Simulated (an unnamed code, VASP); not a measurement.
# HfTeS: VASP beside the unnamed code, part 2 of 2

Wanted: the spread between two codes on one cell, functional and k mesh. The structure shown is the start of the unnamed-code relaxation below; VASP solves that cell, so the two are compared at the walk's first step.

VASP 6.6.1 and the unnamed code.

So far. Step 4 (Comparison): The forces differ by 15 meV/Å r.m.s., which is 26.4 % of the r.m.s. force of 0.056 eV/Å (both taken over all components). Where the cell holds vacuum, a pressure given here is an average over it and none of the material.

## Step 6: unnamed code: relaxation, PBEsol

Level of this step: the unnamed code beside VASP: Kohn-Sham DFT, plane waves, PBEsol (unnamed code).

The two programs are compared at the cell with which this relaxation starts, whose forces are those of its first step.

The structure compared here is the start of the unnamed-code relaxation; VASP solves that cell, so the two are compared at the walk's first step.

input.yaml

```yaml
crystal:
  lattice:
    - [3.8837735097, 0.0, 0.0]
    - [-1.9418867548, 3.2340831941, 0.0]
    - [0.0, 0.0, 30.0]
  atoms:
    - { symbol: Hf, position: [-0.0006192617, -0.0012385234, 0.3389974804] }
    - { symbol: S, position: [0.3361733599, 0.6723467199, 0.3812891621] }
    - { symbol: Te, position: [0.6644459017, 0.3288918034, 0.276380024] }
  periodic: [true, true, false]
kpoints:
  mp_grid: { grid: [15, 15, 1] }
hamiltonian:
  xc: pbesol
  pseudopotentials: { kind: paw, paw: { folder: soft_1 }, xc_functional: pbe }
scf:
  occupations: { method: methfessel_paxton, width: 0.2 }
output:
  forces: true
  stress: true
  eigenvalues: true
relax:
  adjacent_minimum: "off"
  f_tol: 0.001
  max_steps: 60
```

Started as:

```sh
$ dft run input.yaml --threads 8 --pin off --max-ram 16384MiB --backend cpu --events-out ev --progress --plain --runs-dir out
```

Numbers of over 12 decimals in the logs are rounded to 6 here.

The log of the run:

```text
[...]
Crystal: 3 atoms, lattice volume = 376.813 Å³
Basis set: ecut = 420 eV, 7377 PW (Γ), exchange–correlation on 54×54×432 points (8 copies of the dense FFT grid, shifted against one another)
Bands: 29, of which v1, the nominal top of the filled ones, is band 24 counted from 1 (23 counted from 0)
Symmetry: 2 space group operations
[...]
F+E_penalty+E_count = -23388.77274334 eV   max|allowed force component| = 1.907e-4 eV/Å
  cell:  # Å, volume = 376.8134 Å³
    - [3.8837735097, -3.0022212400447577e-11, 0.0]
    - [-1.941886754825, 3.234083, 0.0]
    - [0.0, 0.0, 30.0]
  atoms:
    - { symbol: Hf, position: [-0.000822578, -0.00164516, 0.339029] }
    - { symbol: S, position: [0.337067, 0.674134, 0.380966] }
    - { symbol: Te, position: [0.663756, 0.327511, 0.276672] }
[key lines of the parts left out:]
SCF converged after 6 iterations
Free energy (F): -23388.772743 eV
Fermi energy:    -4.713640 eV
P = ½ c Tr σ = -1.2849 N/m
```

It took 51 s on 8 threads of Arm Neoverse V1, shared host; peak memory 1.3 GiB.

## Step 7: VASP: single point, PBEsol, start cell, pair 2

The same cell, functional, mesh and smearing now go to VASP, with its own data sets.

INCAR

```
SYSTEM = HfTeS
PREC = Accurate
ENCUT = 400
EDIFF = 1E-06
NELM = 120
ISMEAR = 1
SIGMA = 0.2
LREAL = .FALSE.
ALGO = Normal
GGA = PS
NBANDS = 17
LASPH = .TRUE.
LORBIT = 11
LWAVE = .FALSE.
LCHARG = .FALSE.
ISIF = 2
LDIPOL = .TRUE.
IDIPOL = 3
DIPOL = 0.5 0.5 0.332
LVHAR = .TRUE.
GGA_COMPAT = .FALSE.
NELMDL = -8
KPAR = 2
```

POSCAR

```
HfTeS
1.0
    3.8837735097      0.0000000000      0.0000000000
   -1.9418867548      3.2340831941      0.0000000000
    0.0000000000      0.0000000000     30.0000000000
Hf S Te
1 1 1
Direct
    0.9993808137      0.9987616274      0.3389974667
    0.3361733248      0.6723466496      0.3812891667
    0.6644458315      0.3288916630      0.2763800333
```

KPOINTS

```
Automatic mesh
0
Gamma
15 15 1
0 0 0
```

Potentials, in the order of the species: Hf_pv, S and Te (PBE family, release 64).

Started as:

```sh
$ mpirun -np 2 vasp_std
```

The log of the run:

```text
[banner, memory and clock lines left out]
running    2 mpi-ranks, on    1 nodes
[...]
[... a notice as in an earlier step ...]

 LDA part: xc-table for (Slater+PW92), standard interpolation
 POSCAR, INCAR and KPOINTS ok, starting setup
[...]
entering main loop
       N       E                     dE             d eps       ncg     rms          rms(c)
DAV:   1     0.959338715095E+02    0.95934E+02   -0.80038E+03  2688   0.731E+02
DAV:   2    -0.114389094348E+02   -0.10737E+03   -0.10531E+03  2879   0.152E+02
DAV:   3    -0.230177199917E+02   -0.11579E+02   -0.11529E+02  3131   0.508E+01
DAV:   4    -0.232639269393E+02   -0.24621E+00   -0.24589E+00  3502   0.875E+00
[...]
DAV:  25    -0.218983515881E+02   -0.25886E-05   -0.37256E-08  2349   0.552E-04    0.660E-04
DAV:  26    -0.218983542082E+02   -0.26201E-05   -0.51447E-08  2189   0.552E-04    0.111E-04
DAV:  27    -0.218983551968E+02   -0.98855E-06   -0.17078E-08  2213   0.324E-04
   1 F= -.21898355E+02 E0= -.21898942E+02  d E =0.176115E-02
```

Parts of OUTCAR (step 7):

```text
  Total       -2.0492076     -0.5614651     -0.3622995     -0.0000000      0.0832785      0.0000000
  in kB       -8.7130501     -2.3873001     -1.5404653     -0.0000000      0.3540927      0.0000000
  external PRESSURE =      -4.2136052 kB  Pullay stress =       0.0000000 kB

 POSITION                                       TOTAL-FORCE (eV/Angst)
 -----------------------------------------------------------------------------------
      1.94189      3.23008     10.16992        -0.000000     -0.020380      0.029167
      0.00000      2.17443     11.43868         0.000000      0.038593     -0.126009
      1.94189      1.06366      8.29140        -0.000000     -0.018213      0.096842
 -----------------------------------------------------------------------------------
    total drift:                                0.000000      0.000009      0.000200

  FREE ENERGIE OF THE ION-ELECTRON SYSTEM (eV)
  ---------------------------------------------------
  free  energy   TOTEN  =       -21.8983551968 eV

  energy  without entropy=      -21.9001163487  energy(sigma->0) =      -21.89894225

[... 1 part as in an earlier step ...]

[... 2 further parts left out ...]
[key lines of the parts left out:]
E-fermi :  -2.6706
```

The run ends at a pressure of -0.42 GPa, with forces up to 0.13 eV/Å.

## Step 8: Side by side

What differs besides the data sets and the points named for the pairs above, as far as they apply: the data sets hold 48 valence electrons in the unnamed code (on its PAW soft_1 files) and 22 in VASP. Total energies have different zeros and are not compared.

Forces (eV/Å; atoms numbered as in POSCAR):

```tsv
atom	unnamed code x, y, z	VASP x, y, z
Hf1	0.000, -0.022, 0.008	0.000, -0.020, 0.029
S2	0.000, 0.040, -0.090	0.000, 0.039, -0.126
Te3	0.000, -0.019, 0.082	0.000, -0.018, 0.097
```

The forces differ by 15 meV/Å r.m.s., which is 26.5 % of the r.m.s. force of 0.056 eV/Å (both taken over all components). Where the cell holds vacuum, a pressure given here is an average over it and none of the material.

## Step 9: unnamed code: relaxation, PBEsol

The two programs are compared at the cell with which this relaxation starts, whose forces are those of its first step.

The structure compared here is the start of the unnamed-code relaxation; VASP solves that cell, so the two are compared at the walk's first step.

input.yaml, the sections that differ from step 6:

```yaml
crystal:
  lattice:
    - [3.7343976054, 0.0, 0.0]
    - [-1.8671988027, 3.3634465217, 0.0]
    - [0.0, 0.0, 30.0]
  atoms:
    - { symbol: Hf, position: [0.0003699689, 0.0007399379, 0.3389977068] }
    - { symbol: S, position: [0.3306763659, 0.6613527317, 0.3812905447] }
    - { symbol: Te, position: [0.6689536651, 0.3379073303, 0.2763784153] }
  periodic: [true, true, false]
# kpoints, hamiltonian, scf, output, relax: as in step 6
```

Started as:

```sh
$ dft run input.yaml --threads 8 --pin off --max-ram 16384MiB --backend cpu --events-out ev --progress --plain --runs-dir out
```

The log of the run:

```text
[...]
Crystal: 3 atoms, lattice volume = 376.813 Å³
Basis set: ecut = 420 eV, 7405 PW (Γ), exchange–correlation on 50×54×432 points (8 copies of the dense FFT grid, shifted against one another)
Bands: 29, of which v1, the nominal top of the filled ones, is band 24 counted from 1 (23 counted from 0)
Symmetry: 2 space group operations
[...]
--- Relaxed structure (5 steps of the walk, 4 accepted, 0 SCFs on fresh bases) ---
  F+E_penalty+E_count = -23388.77260738 eV   max|allowed force component| = 7.716e-4 eV/Å
  cell:  # Å, volume = 376.8134 Å³
    - [3.7343976054, 0.0, 0.0]
    - [-1.8671988027, 3.3634465217, 0.0]
    - [0.0, 0.0, 30.0]
  atoms:
    - { symbol: Hf, position: [0.000434682, 0.000869364, 0.339029] }
    - { symbol: S, position: [0.329941, 0.659881, 0.380971] }
    - { symbol: Te, position: [0.669625, 0.339249, 0.276666] }
[key lines of the parts left out:]
SCF converged after 5 iterations
Free energy (F): -23388.772607 eV
Fermi energy:    -4.710426 eV
P = ½ c Tr σ = -1.2987 N/m
```

Wall time 52 s (8 threads of Arm Neoverse V1, shared host); peak memory 1.3 GiB.

## Step 10: VASP: single point, PBEsol, start cell, pair 3

The same cell, functional, mesh and smearing now go to VASP, with its own data sets.

INCAR is that of step 7.

POSCAR

```
HfTeS
1.0
    3.7343976054      0.0000000000      0.0000000000
   -1.8671988027      3.3634465217      0.0000000000
    0.0000000000      0.0000000000     30.0000000000
Hf S Te
1 1 1
Direct
    0.0003700074      0.0007400147      0.3389977000
    0.3306764336      0.6613528670      0.3812905333
    0.6689536303      0.3379072605      0.2763784000
```

KPOINTS is that of step 7.

Started as:

```sh
$ mpirun -np 2 vasp_std
```

The log of the run:

```text
[... set-up lines as in an earlier step ...]
 entering main loop
       N       E                     dE             d eps       ncg     rms          rms(c)
DAV:   1     0.937682969479E+02    0.93768E+02   -0.80778E+03  2712   0.735E+02
DAV:   2    -0.115061428830E+02   -0.10527E+03   -0.10319E+03  2843   0.149E+02
DAV:   3    -0.230158437156E+02   -0.11510E+02   -0.11451E+02  3178   0.502E+01
DAV:   4    -0.232628575153E+02   -0.24701E+00   -0.24583E+00  3438   0.871E+00
[...]
DAV:  26    -0.218982886479E+02   -0.18373E-05   -0.22986E-08  2207   0.403E-04    0.107E-04
DAV:  27    -0.218982898157E+02   -0.11677E-05   -0.21519E-08  2189   0.334E-04    0.191E-04
DAV:  28    -0.218982900757E+02   -0.26006E-06   -0.14572E-09  2013   0.131E-04
   1 F= -.21898290E+02 E0= -.21898961E+02  d E =0.201389E-02
```

From OUTCAR (step 10):

```text
  Total       -0.5702792     -2.0568041     -0.3599550      0.0000000     -0.0709268      0.0000000
  in kB       -2.4247769     -8.7453497     -1.5304970      0.0000000     -0.3015746      0.0000000
  external PRESSURE =      -4.2335412 kB  Pullay stress =       0.0000000 kB

 POSITION                                       TOTAL-FORCE (eV/Angst)
 -----------------------------------------------------------------------------------
      0.00000      0.00249     10.16993        -0.000000      0.011969      0.030267
      0.00000      2.22443     11.43872         0.000000     -0.029883     -0.125803
      1.86720      1.13653      8.29135        -0.000000      0.017914      0.095535
 -----------------------------------------------------------------------------------
    total drift:                                0.000002      0.000277      0.000008

  FREE ENERGIE OF THE ION-ELECTRON SYSTEM (eV)
  ---------------------------------------------------
  free  energy   TOTEN  =       -21.8982900757 eV

  energy  without entropy=      -21.9003039706  energy(sigma->0) =      -21.89896137

[... 1 part as in an earlier step ...]

[... 2 further parts left out ...]
[key lines of the parts left out:]
E-fermi :  -2.6682
```

The run ends at a pressure of -0.42 GPa, with forces up to 0.13 eV/Å.

## Step 11: Side by side

What differs besides the data sets and the points named for the pairs above, as far as they apply: the data sets hold 48 valence electrons in the unnamed code (on its PAW soft_1 files) and 22 in VASP. Total energies have different zeros and are not compared.

Forces (eV/Å; atoms numbered as in POSCAR):

```tsv
atom	unnamed code x, y, z	VASP x, y, z
Hf1	0.000, 0.013, 0.009	0.000, 0.012, 0.030
S2	0.000, -0.032, -0.090	0.000, -0.030, -0.126
Te3	0.000, 0.018, 0.081	0.000, 0.018, 0.096
```

The forces differ by 15 meV/Å r.m.s., which is 27.1 % of the r.m.s. force of 0.055 eV/Å (both taken over all components). Where the cell holds vacuum, a pressure given here is an average over it and none of the material.

## Step 12: Summary of results

```yaml
r_m_s_force_difference_single_point_pbesol_start_cell_pair_1: 15 meV/Å
r_m_s_force_difference_single_point_pbesol_start_cell_pair_2: 15 meV/Å
r_m_s_force_difference_single_point_pbesol_start_cell_pair_3: 15 meV/Å
```

In words: The r.m.s. force difference is 15 meV/Å (single point, PBEsol, start cell, pair 3), beyond the 12 meV/Å picked in this series as the mark of a large difference. The data sets hold unlike numbers of valence electrons (48 in the unnamed code and 22 in VASP), so part of the differences may come from the potentials. For single point, PBEsol, start cell, pair 1, no further run moves any of the tabulated differences by more than a quarter of its size. What causes the difference of the single point, PBEsol, start cell, pair 2 pair stays open here. What causes the difference of the single point, PBEsol, start cell, pair 3 pair stays open here. 5 further pairs of this series are not shown here. How closely two codes agree says nothing of how well the functional describes the real material.

[Lines on the potential files, build, host, timing and source positions are cut from VASP's logs without a mark.]

[Logs are printed without paths, hosts, clocks, repeated set-up lines and the standing remarks that a program may print on its own settings, such as how far it seeks lower states.]

[Hosts, paths, dates, database ids (printed as entryN), source tags and the programs' standing remarks are cut or masked in the printed files.]

[VASP runs that did not converge can be left out without a line of their own.]
